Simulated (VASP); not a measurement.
A convergence study with VASP on Lu (hcp): a few settings are varied, all else stays as given below, so the limit is that of these other settings. The cell's lengths are 1 % over those of the tabulated start and one atom is moved, so it is off equilibrium.

```xyz
2
Lattice="1.7675 -3.0614 0.0000 1.7675 3.0614 0.0000 0.0000 0.0000 5.6055" Properties=species:S:1:pos:R:3 pbc="T T T"
Lu     1.7675     1.0205     1.4014
Lu     1.8281    -1.0205     4.2041
```

Method: PBE GGA, VASP's PBE PAW potentials (set 64) (plane waves; VASP). The last row used: LREAL = Auto, 600 eV cut-off, 10×10×6 Γ-centred mesh, first-order Methfessel-Paxton smearing of 0.10 eV, potentials Lu_3.

```json
[
 {"setting": "ENCUT = 300, LREAL = .FALSE., PREC = Normal", "E (eV/atom)": "-4.4458", "pressure (GPa)": "-1.49", "plane waves": "732"},
 {"setting": "ENCUT = 400, LREAL = .FALSE., PREC = Normal", "E (eV/atom)": "-4.4464", "pressure (GPa)": "-1.46", "plane waves": "1132"},
 {"setting": "ENCUT = 500, LREAL = .FALSE., PREC = Normal", "E (eV/atom)": "-4.4466", "pressure (GPa)": "-1.46", "plane waves": "1568"},
 {"setting": "ENCUT = 600, LREAL = .FALSE., PREC = Normal", "E (eV/atom)": "-4.4466", "pressure (GPa)": "-1.46", "plane waves": "2038"},
 {"setting": "ENCUT = 500, LREAL = .FALSE., PREC = Accurate", "E (eV/atom)": "-4.4466", "pressure (GPa)": "-1.46", "plane waves": "1568"},
 {"setting": "ENCUT = 600, LREAL = .FALSE., PREC = Accurate", "E (eV/atom)": "-4.4466", "pressure (GPa)": "-1.46", "plane waves": "2038"},
 {"setting": "ENCUT = 300, LREAL = Auto, PREC = Normal", "E (eV/atom)": "-4.4459", "pressure (GPa)": "-1.49", "plane waves": "732"},
 {"setting": "ENCUT = 400, LREAL = Auto, PREC = Normal", "E (eV/atom)": "-4.4464", "pressure (GPa)": "-1.46", "plane waves": "1132"},
 {"setting": "ENCUT = 500, LREAL = Auto, PREC = Normal", "E (eV/atom)": "-4.4467", "pressure (GPa)": "-1.46", "plane waves": "1568"},
 {"setting": "ENCUT = 600, LREAL = Auto, PREC = Normal", "E (eV/atom)": "-4.4469", "pressure (GPa)": "-1.45", "plane waves": "2038"},
 {"setting": "ENCUT = 300, LREAL = Auto, PREC = Accurate", "E (eV/atom)": "-4.4461", "pressure (GPa)": "-1.49", "plane waves": "732"},
 {"setting": "ENCUT = 400, LREAL = Auto, PREC = Accurate", "E (eV/atom)": "-4.4465", "pressure (GPa)": "-1.46", "plane waves": "1132"},
 {"setting": "ENCUT = 500, LREAL = Auto, PREC = Accurate", "E (eV/atom)": "-4.4467", "pressure (GPa)": "-1.46", "plane waves": "1568"},
 {"setting": "ENCUT = 600, LREAL = Auto, PREC = Accurate", "E (eV/atom)": "-4.4468", "pressure (GPa)": "-1.46", "plane waves": "2038"}
]
```

Left out are rungs that failed or repeat a setting and relaxations that didn't move; long series are thinned to 24 rows.

The compound is Lu in the hcp structure. The cell was not relaxed at this level, it is distorted from the ideal structure.
